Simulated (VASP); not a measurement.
Computed with LDA (Ceperley-Alder, Perdew-Zunger), VASP's LDA PAW potentials (set 64) (plane waves; VASP).

A VASP calculation is set up with these files.

**KPOINTS**
```
Automatic mesh
0
Gamma
14 14 14
0 0 0
```

**POSCAR**
```
Ag
1.0
  0.0000000000   2.0005372583   2.0005372583
  2.0005372583   0.0000000000   2.0005372583
  2.0005372583   2.0005372583   0.0000000000
Ag
1
Cartesian
  0.0000000000   0.0000000000   0.0000000000
```

### INCAR
```
SYSTEM  =  Ag
PREC  =  Accurate; ENCUT  =  400; LREAL  =  .FALSE.
LASPH  =  .TRUE.
EDIFF  =  1E-6; NELM  =  100; ALGO  =  Normal
LMAXMIX  =  4
ISMEAR  =  1; SIGMA  =  0.1
IBRION  =  2; NSW  =  60; ISIF  =  3
EDIFFG  =  -0.01
LWAVE  =  .FALSE.; LCHARG  =  .FALSE.
```

POTCAR, in this order: Ag (LDA.64 set). Program: vasp_std.

What VASP printed:

File OSZICAR:
```
       N       E                     dE             d eps       ncg     rms          rms(c)
DAV:   1     0.321098091388E+02    0.32110E+02   -0.49119E+03  2080   0.890E+02
DAV:   2    -0.387190771105E+01   -0.35982E+02   -0.34022E+02  1920   0.178E+02
DAV:   3    -0.411267755080E+01   -0.24077E+00   -0.24072E+00  2284   0.178E+01
DAV:   4    -0.411305847261E+01   -0.38092E-03   -0.38092E-03  2103   0.642E-01
DAV:   5    -0.411306073541E+01   -0.22628E-05   -0.22631E-05  2142   0.448E-02    0.649E+00
DAV:   6    -0.380093068832E+01    0.31213E+00   -0.14519E+00  1904   0.130E+01    0.395E+00
DAV:   7    -0.378719182043E+01    0.13739E-01   -0.13047E-02  2010   0.116E+00    0.214E+00
DAV:   8    -0.378206495790E+01    0.51269E-02   -0.94766E-04  1920   0.322E-01    0.767E-02
DAV:   9    -0.378207717703E+01   -0.12219E-04   -0.84686E-06  2221   0.244E-02    0.909E-03
DAV:  10    -0.378207738763E+01   -0.21060E-06   -0.19340E-06  1953   0.132E-02
   1 F= -.37820774E+01 E0= -.37821315E+01  d E =-.378208E+01
       N       E                     dE             d eps       ncg     rms          rms(c)
DAV:   1    -0.378491946139E+01   -0.28423E-02   -0.54197E-02  1899   0.288E+00    0.338E-01
DAV:   2    -0.378215706319E+01    0.27624E-02   -0.12374E-02  1895   0.122E+00    0.107E-01
DAV:   3    -0.378208872024E+01    0.68343E-04   -0.15101E-04  1955   0.123E-01    0.699E-02
DAV:   4    -0.378207074590E+01    0.17974E-04   -0.24708E-05  1995   0.414E-02    0.380E-03
DAV:   5    -0.378207078017E+01   -0.34269E-07   -0.17982E-07  1182   0.482E-03
   2 F= -.37820708E+01 E0= -.37821214E+01  d E =0.660746E-05
       N       E                     dE             d eps       ncg     rms          rms(c)
DAV:   1    -0.378292898553E+01   -0.85824E-03   -0.15657E-02  1897   0.155E+00    0.182E-01
DAV:   2    -0.378213448591E+01    0.79450E-03   -0.35199E-03  1893   0.651E-01    0.591E-02
DAV:   3    -0.378211386396E+01    0.20622E-04   -0.46380E-05  1942   0.686E-02    0.386E-02
DAV:   4    -0.378210855355E+01    0.53104E-05   -0.71024E-06  1988   0.225E-02    0.178E-03
DAV:   5    -0.378210855742E+01   -0.38656E-08   -0.72002E-08   963   0.298E-03
   3 F= -.37821086E+01 E0= -.37821609E+01  d E =-.311698E-04
```

### OUTCAR
```
------------------------ aborting loop because EDIFF is reached ----------------------------------------
  FORCE on cell =-STRESS in cart. coord.  units (eV):
  Direction    XX          YY          ZZ          XY          YZ          ZX
  --------------------------------------------------------------------------------------
  Total        0.0003087      0.0003087      0.0003087      0.0000000      0.0000000      0.0000000
  in kB        0.0309537      0.0309537      0.0309537      0.0000000      0.0000000      0.0000000
  external PRESSURE =       0.0309537 kB  Pullay stress =       0.0000000 kB
  volume of cell :       15.98
      direct lattice vectors                 reciprocal lattice vectors
    -0.000000000  1.999193207  1.999193207    -0.250100890  0.250100890  0.250100890
     1.999193207 -0.000000000  1.999193207     0.250100890 -0.250100890  0.250100890
     1.999193207  1.999193207 -0.000000000     0.250100890  0.250100890 -0.250100890
 POSITION                                       TOTAL-FORCE (eV/Angst)
 -----------------------------------------------------------------------------------
      0.00000      0.00000      0.00000         0.000000     -0.000000     -0.000000
 -----------------------------------------------------------------------------------
    total drift:                               -0.000000      0.000000     -0.000000
  FREE ENERGIE OF THE ION-ELECTRON SYSTEM (eV)
  ---------------------------------------------------
  free  energy   TOTEN  =        -3.7821085574 eV

  energy  without entropy=       -3.7822656618  energy(sigma->0) =       -3.78216093

 reached required accuracy - stopping structural energy minimisation
```
(Selected blocks of OUTCAR.)

CONTCAR:
```
Ag
   1.00000000000000
    -0.0000000000000000    1.9991932070937313    1.9991932070937313
     1.9991932070937313   -0.0000000000000000    1.9991932070937313
     1.9991932070937313    1.9991932070937313   -0.0000000000000000
  Ag
     1
Direct
     0.0000000000000000    0.0000000000000000    0.0000000000000000
```

The compound is Ag in the fcc structure. This run relaxes it. Symmetry was kept, so distortions that lower it aren't found. The start is the result of an earlier pass.
